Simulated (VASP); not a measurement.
Calculation: PBE GGA, VASP's PBE PAW potentials (set 64) (plane waves; VASP).

Input for VASP

INCAR:
```
# general
SYSTEM  = Cu24Sn12Zn12S48
PREC    = Normal
ENCUT   = 400
LREAL   = Auto
LASPH   = .True.   # aspherical one-centre terms
SYMPREC = 1E-4

# electronic loop
EDIFF   = 1E-6
NELM    = 100   # most electronic steps
NELMIN  = 4
ALGO    = Fast   # Davidson, then RMM-DIIS
LMAXMIX = 4

# smearing
ISMEAR  = 0   # Gaussian
SIGMA   = 0.05   # width (eV)

# functional
GGA     = PE   # PBE

# output
LWAVE   = .False.
LCHARG  = .False.
LORBIT  = 11   # lm-projected
LVHAR   = .True.
```

KPOINTS:
```
Automatic mesh
0
Gamma
1 1 1
0 0 0
```

**POSCAR**
```
Cu24Sn12Zn12S48
1
   -5.4701139446     5.4701139584    10.9412581738
    5.4701139446    -5.4701139584    10.9412581738
    8.2051709376     8.2051709169   -16.4118872607
Zn Cu Sn S
12 24 12 48
Direct
  0.3749650203   0.1250039015   0.1666499311
  0.3749650203   0.1250039015   0.4999829311
  0.3749650203   0.1250039015   0.8333159311
  0.3749650203   0.6250039015   0.1666499311
  0.3749650203   0.6250039015   0.4999829311
  0.3749650203   0.6250039015   0.8333159311
  0.8749650203   0.1250039015   0.1666499311
  0.8749650203   0.1250039015   0.4999829311
  0.8749650203   0.1250039015   0.8333159311
  0.8749650203   0.6250039015   0.1666499311
  0.8749650203   0.6250039015   0.4999829311
  0.8749650203   0.6250039015   0.8333159311
  0.0000197382   0.0000400879   0.9999811554
  0.1250033510   0.3749366681   0.1666024093
  0.0000197382   0.0000400879   0.3333141554
  0.1250033510   0.3749366681   0.4999354093
  0.0000197382   0.0000400879   0.6666481554
  0.1250033510   0.3749366681   0.8332684093
  0.0000197382   0.5000400879   0.9999811554
  0.1250033510   0.8749366681   0.1666024093
  0.0000197382   0.5000400879   0.3333141554
  0.1250033510   0.8749366681   0.4999354093
  0.0000197382   0.5000400879   0.6666481554
  0.1250033510   0.8749366681   0.8332684093
  0.5000197382   0.0000400879   0.9999811554
  0.6250033510   0.3749366681   0.1666024093
  0.5000197382   0.0000400879   0.3333141554
  0.6250033510   0.3749366681   0.4999354093
  0.5000197382   0.0000400879   0.6666481554
  0.6250033510   0.3749366681   0.8332684093
  0.5000197382   0.5000400879   0.9999811554
  0.6250033510   0.8749366681   0.1666024093
  0.5000197382   0.5000400879   0.3333141554
  0.6250033510   0.8749366681   0.4999354093
  0.5000197382   0.5000400879   0.6666481554
  0.6250033510   0.8749366681   0.8332684093
  0.2500155494   0.2499913485   0.0000344127
  0.2500155494   0.2499913485   0.3333674127
  0.2500155494   0.2499913485   0.6667014127
  0.2500155494   0.7499913485   0.0000344127
  0.2500155494   0.7499913485   0.3333674127
  0.2500155494   0.7499913485   0.6667014127
  0.7500155494   0.2499913485   0.0000344127
  0.7500155494   0.2499913485   0.3333674127
  0.7500155494   0.2499913485   0.6667014127
  0.7500155494   0.7499913485   0.0000344127
  0.7500155494   0.7499913485   0.3333674127
  0.7500155494   0.7499913485   0.6667014127
  0.1820631163   0.1855809353   0.1589726753
  0.3143388344   0.0530641904   0.3310314792
  0.4470139206   0.4435366639   0.1743283488
  0.0565804698   0.3178462043   0.0024005881
  0.1820631163   0.1855809353   0.4923066753
  0.3143388344   0.0530641904   0.6643644792
  0.4470139206   0.4435366639   0.5076613488
  0.0565804698   0.3178462043   0.3357335881
  0.1820631163   0.1855809353   0.8256396753
  0.3143388344   0.0530641904   0.9976974792
  0.4470139206   0.4435366639   0.8409953488
  0.0565804698   0.3178462043   0.6690665881
  0.1820631163   0.6855809353   0.1589726753
  0.3143388344   0.5530641904   0.3310314792
  0.4470139206   0.9435366639   0.1743283488
  0.0565804698   0.8178462043   0.0024005881
  0.1820631163   0.6855809353   0.4923066753
  0.3143388344   0.5530641904   0.6643644792
  0.4470139206   0.9435366639   0.5076613488
  0.0565804698   0.8178462043   0.3357335881
  0.1820631163   0.6855809353   0.8256396753
  0.3143388344   0.5530641904   0.9976974792
  0.4470139206   0.9435366639   0.8409953488
  0.0565804698   0.8178462043   0.6690665881
  0.6820631163   0.1855809353   0.1589726753
  0.8143388344   0.0530641904   0.3310314792
  0.9470139206   0.4435366639   0.1743283488
  0.5565804698   0.3178462043   0.0024005881
  0.6820631163   0.1855809353   0.4923066753
  0.8143388344   0.0530641904   0.6643644792
  0.9470139206   0.4435366639   0.5076613488
  0.5565804698   0.3178462043   0.3357335881
  0.6820631163   0.1855809353   0.8256396753
  0.8143388344   0.0530641904   0.9976974792
  0.9470139206   0.4435366639   0.8409953488
  0.5565804698   0.3178462043   0.6690665881
  0.6820631163   0.6855809353   0.1589726753
  0.8143388344   0.5530641904   0.3310314792
  0.9470139206   0.9435366639   0.1743283488
  0.5565804698   0.8178462043   0.0024005881
  0.6820631163   0.6855809353   0.4923066753
  0.8143388344   0.5530641904   0.6643644792
  0.9470139206   0.9435366639   0.5076613488
  0.5565804698   0.8178462043   0.3357335881
  0.6820631163   0.6855809353   0.8256396753
  0.8143388344   0.5530641904   0.9976974792
  0.9470139206   0.9435366639   0.8409953488
  0.5565804698   0.8178462043   0.6690665881
```

POTCAR, in this order: Zn Cu Sn S (PBE.64 set). Program: vasp_gam. Read from the step before: WAVECAR.

The supercell is sampled at Γ alone, which is coarse: total energies, pressure and levels can be off, energies of defects by several tenths of an eV.

**Question.** Predict the energy per atom (σ→0).

**Answer.** 
- energy per atom (σ→0): -392.0 kJ/mol of atoms

**OSZICAR**
```
       N       E                     dE             d eps       ncg     rms          rms(c)
DAV:   1    -0.390057853211E+03   -0.39006E+03   -0.43431E-05   952   0.457E-02    0.184E-02
RMM:   2    -0.390057853125E+03    0.86031E-07   -0.79974E-05   833   0.274E-02    0.207E-02
RMM:   3    -0.390057847797E+03    0.53284E-05   -0.19837E-05   842   0.142E-02    0.160E-03
RMM:   4    -0.390057848106E+03   -0.30889E-06   -0.25514E-06   738   0.230E-03
   1 F= -.39005785E+03 E0= -.39004462E+03  d E =-.264614E-01
```

The cell is a supercell, built from a database entry that may be metastable or hypothetical.
